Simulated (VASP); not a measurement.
# CS: constrained RPA: how the levels kept from screening move one pair's Coulomb integrals

CS, molecule in box, 2 atoms in the cell. PBE, constrained RPA for the effective Coulomb interaction; PAW potentials C_GW, S_GW (PBE set).

Room added around the molecule (Å): 8; Target states: HOMO to LUMO+1; Empty bands asked for: 183; Cutoff of the response function (eV): 80.

## Input

INCAR.step1:
```
ENCUT    = 420            # plane-wave cutoff, eV
PREC     = Accurate       # precision mode
ISMEAR   = -1             # smearing method
SIGMA    = 0.02           # smearing width, eV
LASPH    = T              # aspherical terms in the spheres
EDIFF    = 1E-7           # SCF threshold, eV
GGA      = PE             # functional
ALGO     = Normal         # electronic algorithm
NELM     = 150            # most SCF steps
LWAVE    = T              # write WAVECAR
LCHARG   = F              # write CHGCAR
```

INCAR.step2, as INCAR.step1 but for:
```
- NELM = 150
+ NELM = 40
+ NELMIN = 12
+ NBANDS = 188
+ LOPTICS = T
```

INCAR.step3:
```
ENCUT    = 420            # plane-wave cutoff, eV
PREC     = Accurate       # precision mode
ISMEAR   = -1             # smearing method
SIGMA    = 0.02           # smearing width, eV
LASPH    = T              # aspherical terms in the spheres
GGA      = PE             # functional
ALGO     = CRPA           # electronic algorithm
NBANDS   = 188            # bands
ENCUTGW  = 80             # cutoff of the response function
PRECFOCK = Fast         
LOCALIZED_BASIS= BLOCH        
LWAVE    = F              # write WAVECAR
LCHARG   = F              # write CHGCAR
NTARGET_STATES= 5 6 7         
```

INCAR.step4, as INCAR.step3 but for:
```
+ NCRPA_BANDS = 5 6 7
```

INCAR.step5 to INCAR.step6 change the same tag again: NCRPA_BANDS = 3 4 5 6 7, 3 4 5 6 7 8.

KPOINTS:
```
k-points
0
Gamma
  1 1 1
```

POSCAR:
```
CS
1.0
    8.0000000000      0.0000000000      0.0000000000
    0.0000000000      8.0000000000      0.0000000000
    0.0000000000      0.0000000000      9.5300000000
C S
1 1
Direct
    0.5000000000      0.5000000000      0.4194679400
    0.5000000000      0.5000000000      0.5805320600
```

Commands (each step's output is kept before the next begins):
```
cat potpaw_PBE.64/C_GW/POTCAR potpaw_PBE.64/S_GW/POTCAR > POTCAR
cp INCAR.step1 INCAR
mpirun -np 4 vasp_std > vasp.out
cp INCAR.step2 INCAR
mpirun -np 4 vasp_std > vasp.out
cp INCAR.step3 INCAR
mpirun -np 4 vasp_std > vasp.out
rm WFULL*.tmp
cp INCAR.step4 INCAR
mpirun -np 4 vasp_std > vasp.out
rm WFULL*.tmp
cp INCAR.step5 INCAR
mpirun -np 4 vasp_std > vasp.out
rm WFULL*.tmp
cp INCAR.step6 INCAR
mpirun -np 4 vasp_std > vasp.out
```

## Result

- Smallest screened Coulomb mean in the table (eV): 8.48
- Largest (eV): 8.96

The same integrals with different levels kept from screening:

| Transitions left out of the screening | Number of target states | Screened Coulomb mean (eV) | Screened exchange between states (eV) | Bare exchange between states (eV) |
|---|---|---|---|---|
| nothing | 3 | 8.48 | 0.49 | 0.80 |
| HOMO to LUMO+1 (bands 5 to 7) | 3 | 8.49 | 0.62 | 0.80 |
| HOMO-2 to LUMO+1 (bands 3 to 7) | 3 | 8.79 | 0.62 | 0.80 |
| HOMO-2 to LUMO+2 (bands 3 to 8) | 3 | 8.96 | 0.62 | 0.80 |

Target levels:

| Band | Energy (eV) | Occupation |
|---|---|---|
| 5 | -6.91 | 1.00 |
| 6 | -2.94 | 0.00 |
| 7 | -2.94 | 0.00 |

VASP 6.6.1 took 62 s on 4 cores (Intel Xeon Platinum 8375C @ 2.90GHz (Ice Lake)), a shared host.
